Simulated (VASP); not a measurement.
Method: PBE GGA, VASP's PBE PAW potentials (set 64) (plane waves; VASP).

Input for VASP

KPOINTS:
```
Automatic mesh
0
Gamma
1 1 1
0 0 0
```

**POSCAR**
```
PtTe2
1
    2.0553000000    -3.5598840000     0.0000000000
    2.0553000000     3.5598840000     0.0000000000
    0.0000000000     0.0000000000     5.3244000000
Te Pt
2 1
Direct
  0.3333330000   0.6666670000   0.2540000000
  0.6666670000   0.3333330000   0.7460000000
  0.0000000000   0.0000000000   0.0000000000
```

INCAR:
```
! general
SYSTEM  = PtTe2
PREC    = Accurate
ENCUT   = 400
LREAL   = .FALSE.
LASPH   = .TRUE.

! electronic loop
EDIFF   = 1E-6
NELM    = 100
ALGO    = Normal
LMAXMIX = 6

! smearing
ISMEAR  = 1
SIGMA   = 0.1

! functional
GGA     = PE

! ions
ISIF    = 2

! output
LWAVE   = .FALSE.
LCHARG  = .FALSE.
```

POTCAR, in this order: Te Pt (PBE.64 set). Program: vasp_std.

What VASP printed:

File OUTCAR:
```
 ion  position               nearest neighbor table
   1  0.333  0.667  0.254-   3 2.73   3 2.73   3 2.73   2 3.53   2 3.53   2 3.53   2 3.60   2 3.60
                             2 3.60
   2  0.667  0.333  0.746-   3 2.73   3 2.73   3 2.73   1 3.53   1 3.53   1 3.53   1 3.60   1 3.60
                             1 3.60
   3  0.000  0.000  0.000-   1 2.73   2 2.73   2 2.73   1 2.73   2 2.73   1 2.73
  LATTYP: Found a hexagonal cell.
 ALAT       =     4.1105999785
 C/A-ratio  =     1.2952853666
 Subroutine PRICEL returns:
 Original cell was already a primitive cell.
 Subroutine GETGRP returns: Found 12 space group operations
The static configuration has the point symmetry D_3d.
The dynamic configuration has the point symmetry D_3d.
 Subroutine INISYM returns: Found 12 space group operations
 Subroutine IBZKPT returns following result:
 Found      1 irreducible k-points:

 Following reciprocal coordinates:
            Coordinates               Weight
  0.000000  0.000000  0.000000      1.000000
   k-points           NKPTS =      1   k-points in BZ     NKDIM =      1   number of bands    NBANDS=     15
   number of dos      NEDOS =    301   number of ions     NIONS =      3
   total plane-waves  NPLWV =  28224
   dimension x,y,z NGX =    28 NGY =   28 NGZ =   36
   dimension x,y,z NGXF=    56 NGYF=   56 NGZF=   72
   ions per type =               2   1
   PREC   = accura    normal or accurate (medium, high low for compatibility)
   ISTART =      0    job   : 0-new  1-cont  2-samecut
   ICHARG =      2    charge: 1-file 2-atom 10-const
   ISPIN  =      1    spin polarized calculation?
   LNONCOLLINEAR =      F non collinear calculations
   LSORBIT =      F    spin-orbit coupling
   INIWAV =      1    electr: 0-lowe 1-rand  2-diag
   ENCUT  =  400.0 eV  29.40 Ry    5.42 a.u.   6.70  6.70  8.68*2*pi/ulx,y,z
   NELM   =    100;   NELMIN=  2; NELMDL= -5     # of ELM steps
   EDIFF  = 0.1E-05   stopping-criterion for ELM
   LREAL  =      F    real-space projection
   NLSPLINE    = F    spline interpolate recip. space projectors
   LMAXMIX     =    6 max onsite mixed and CHGCAR
...
```

File OSZICAR:
```
       N       E                     dE             d eps       ncg     rms          rms(c)
DAV:   1     0.122535466838E+03    0.12254E+03   -0.79994E+03    30   0.966E+02
DAV:   2     0.286783816873E+01   -0.11967E+03   -0.11650E+03    37   0.188E+02
DAV:   3    -0.260015659184E+01   -0.54680E+01   -0.54002E+01    37   0.442E+01
DAV:   4    -0.269560828154E+01   -0.95452E-01   -0.90378E-01    38   0.608E+00
DAV:   5    -0.269652257585E+01   -0.91429E-03   -0.91213E-03    44   0.493E-01    0.117E+01
DAV:   6    -0.252874325501E+01    0.16778E+00   -0.44958E+00    37   0.134E+01    0.107E+01
DAV:   7    -0.219945305790E+01    0.32929E+00   -0.76068E-01    30   0.737E+00    0.730E+00
DAV:   8    -0.267187200577E+01   -0.47242E+00   -0.39303E+00    30   0.678E+00    0.107E+01
DAV:   9    -0.213967200862E+01    0.53220E+00   -0.57000E-01    30   0.426E+00    0.203E+00
DAV:  10    -0.213715934240E+01    0.25127E-02   -0.20905E-02    37   0.880E-01    0.714E-01
DAV:  11    -0.213944733437E+01   -0.22880E-02   -0.17450E-03    30   0.306E-01    0.244E-01
DAV:  12    -0.213980701397E+01   -0.35968E-03   -0.63558E-04    30   0.205E-01    0.640E-02
DAV:  13    -0.213981914295E+01   -0.12129E-04   -0.55056E-05    30   0.462E-02    0.485E-02
DAV:  14    -0.213981982667E+01   -0.68372E-06   -0.85354E-06    37   0.203E-02
   1 F= -.21398198E+01 E0= -.21175046E+01  d E =-.669456E-01
```

### OUTCAR
```
------------------------ aborting loop because EDIFF is reached ----------------------------------------
  FORCE on cell =-STRESS in cart. coord.  units (eV):
  Direction    XX          YY          ZZ          XY          YZ          ZX
  --------------------------------------------------------------------------------------
  Total       15.8828001     15.8827999      7.2612859      0.0000000      0.0000000      0.0000000
  in kB      326.6073194    326.6073149    149.3180731      0.0000000      0.0000000      0.0000000
  external PRESSURE =     267.5109025 kB  Pullay stress =       0.0000000 kB
  volume of cell :       77.91
      direct lattice vectors                 reciprocal lattice vectors
     2.055300000 -3.559884000  0.000000000     0.243273488 -0.140454015  0.000000000
     2.055300000  3.559884000  0.000000000     0.243273488  0.140454015  0.000000000
     0.000000000  0.000000000  5.324400000     0.000000000  0.000000000  0.187814589
  FREE ENERGIE OF THE ION-ELECTRON SYSTEM (eV)
  ---------------------------------------------------
  free  energy   TOTEN  =        -2.1398198267 eV

  energy  without entropy=       -2.0728742440  energy(sigma->0) =       -2.11750463
```
(Selected blocks of OUTCAR.)

The compound is PtTe2 in the 1T layered structure. The cell was not relaxed at this level. The k-mesh is coarse (spacing up to 1.76 per Å, 2π included), so the numbers may not be converged in it. The run is one of a series of settings (KPOINTS 1×1×1 Γ-centred mesh against the base run), some of them coarse on purpose.
